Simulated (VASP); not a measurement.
Level of theory: MS2 meta-GGA, VASP's PBE PAW potentials (set 64) (plane waves; VASP).

VASP input:

POSCAR:
```
TaC
1
    0.0000000000     2.2300000000     2.2300000000
    2.2300000000     0.0000000000     2.2300000000
    2.2300000000     2.2300000000     0.0000000000
Ta C
1 1
Direct
  0.0000000000   0.0000000000   0.0000000000
  0.5000000000   0.5000000000   0.5000000000
```

### KPOINTS
```
Automatic mesh
0
G
13 13 13
0 0 0
```

INCAR:
```
# general
SYSTEM  = TaC
PREC    = Accurate
ENCUT   = 520
LREAL   = .FALSE.   # projection in real space or not
LASPH   = .TRUE.

# electronic loop
EDIFF   = 1E-6   # SCF stop (eV)
NELM    = 100   # most electronic steps
ALGO    = Normal
LMAXMIX = 6   # l cut-off of mixed one-centre charges
LMIXTAU = .TRUE.

# smearing
ISMEAR  = 1   # Methfessel-Paxton
SIGMA   = 0.1   # width (eV)

# functional
METAGGA = MS2

# ions
IBRION  = 2   # conjugate gradients
NSW     = 60   # most ionic steps
ISIF    = 3   # ions, shape and volume
EDIFFG  = -0.01

# output
LWAVE   = .FALSE.
LCHARG  = .FALSE.
```

POTCAR, in this order: Ta_pv C (PBE.64 set). Program: vasp_std.

Unless said otherwise, spin-orbit coupling is left out, though it shifts the bands of the heavy elements here.

Q: Predict the energy per atom (σ→0), volume per atom, band gap (on the k-mesh).

A: 
```
Property                                                     Value
------------------------  ----------------------------------------
energy per atom (σ→0)                               -3.692 eV/atom
band gap (on the k-mesh)  none (metal, semimetal or under 0.01 eV)
volume per atom                                     11.00 Å^3/atom
```

File OSZICAR:
```
...
DAV:   6    -0.738493157014E+01   -0.13179E-03   -0.82651E-04  1854   0.378E-01    0.130E-02
DAV:   7    -0.738508367194E+01   -0.15210E-03   -0.18155E-04  1857   0.172E-01    0.421E-03
DAV:   8    -0.738509233070E+01   -0.86588E-05   -0.32870E-06  2128   0.217E-02    0.155E-03
DAV:   9    -0.738508809421E+01    0.42365E-05   -0.49320E-07   969   0.896E-03    0.719E-04
DAV:  10    -0.738508974915E+01   -0.16549E-05   -0.23386E-07   942   0.551E-03    0.498E-04
DAV:  11    -0.738508827081E+01    0.14783E-05   -0.70297E-08   942   0.334E-03    0.274E-04
DAV:  12    -0.738508828482E+01   -0.14003E-07   -0.80720E-09   942   0.112E-03
   3 F= -.73850883E+01 E0= -.73848952E+01  d E =-.167032E-02
```

The compound is TaC in the rock salt structure. This run relaxes it. Symmetry was kept, so distortions that lower it aren't found. The electron count is odd and the run is not spin-polarised, which forces a metal.
